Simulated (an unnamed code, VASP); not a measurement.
# One calculation of YSi3O6, two programs

File INCAR:

```
SYSTEM = YSi3O6
ALGO = Normal
EDIFF = 1E-6
ENCUT = 520
GGA = RE
ISIF = 2
ISMEAR = -1
LASPH = .True.
LCHARG = .True.
LELF = .True.
LREAL = .False.
LVHAR = .True.
LWAVE = .False.
NBANDS = 40
NELM = 100
PREC = Accurate
SIGMA = 0.0424
```

Contents of KPOINTS:

```
k-points
0
Gamma
  4 4 3
  0 0 0
```

File POSCAR:

```
YSi3O6
1.0
    3.8551970000      2.7050310000      0.0000000000
    3.8551970000     -2.7050310000      0.0000000000
    1.8986900000      0.0000000000     -6.7911830000
Si Y O
3 1 6
Direct
    0.7090000000      0.2910000000      0.5000000000
    0.3080000000      0.1960000000      0.3060000000
    0.8040000000      0.6920000000      0.6940000000
    0.0000000000      0.0000000000      0.0000000000
    0.3950000000      0.3130000000      0.4510000000
    0.6870000000      0.6050000000      0.5490000000
    0.4980000000      0.0860000000      0.1240000000
    0.9140000000      0.5020000000      0.8760000000
    0.7930000000      0.0230000000      0.6840000000
    0.9770000000      0.2070000000      0.3160000000
```

Input for the unnamed code:

```yaml
crystal:
  lattice:
    - [3.855197, 2.705031, 0.0]
    - [3.855197, -2.705031, 0.0]
    - [1.89869, 0.0, -6.791183]
  atoms:
    - { symbol: Si, position: [0.709, 0.291, 0.5] }
    - { symbol: Si, position: [0.308, 0.196, 0.306] }
    - { symbol: Si, position: [0.804, 0.692, 0.694] }
    - { symbol: "Y", position: [0.0, 0.0, 0.0] }
    - { symbol: O, position: [0.395, 0.313, 0.451] }
    - { symbol: O, position: [0.687, 0.605, 0.549] }
    - { symbol: O, position: [0.498, 0.086, 0.124] }
    - { symbol: O, position: [0.914, 0.502, 0.876] }
    - { symbol: O, position: [0.793, 0.023, 0.684] }
    - { symbol: O, position: [0.977, 0.207, 0.316] }
  symmetry: { tolerance: 0.0003 }
kpoints:
  mp_grid: { grid: [4, 4, 3], shift: [0, 0, 0] }
magnetization:
  spin_polarized: false
scf:
  occupations: { method: fermi_dirac, width: 0.0424 }
  n_extra_bands: 32
hamiltonian:
  pseudopotentials: { kind: paw }
  xc: revpbe
basis:
  ecutwfc: 420
  ecutrho_ratio: 9
output:
  forces: true
  stress: true
  eigenvalues: true
  write_density: true
  write_potential: true
  elf: true
  volumetric_format: npy
```

The cell was built by a generator and needn't be a form met in nature.

Alike in both runs: task single point; functional revPBE; k mesh 4 × 4 × 3; occupations fermi-dirac, width 0.0424 eV; no spin polarisation.

|  | VASP | unnamed code |
| --- | --- | --- |
| version | VASP 6.6.1 | unnamed code |
| potentials or method | VASP PAW PBE potentials, release 64 (Si, Y_sv, O) | PAW plane waves |
| plane-wave cutoff (eV) | 520 | 420 |
| valence electrons in the cell | 59 | 59 |

VASP gave:

```
gap on the k mesh at the Fermi level (eV) : none
rms of the force components (eV/Å)        : 3.014
```

What did the unnamed code give for the same quantities?

gap on the k mesh at the Fermi level (eV): none; rms of the force components (eV/Å): 3.031.

Atom by atom the forces differ by 0.043 eV/Å (rms over components). A gap of «none» marks a metal or a gap that the smearing closes.

Caveats: the PAW data sets were made with another functional, which shifts forces and pressure a little (VASP); an odd number of electrons without spin polarisation forces a metal; a magnetic or distorted state may lie lower.
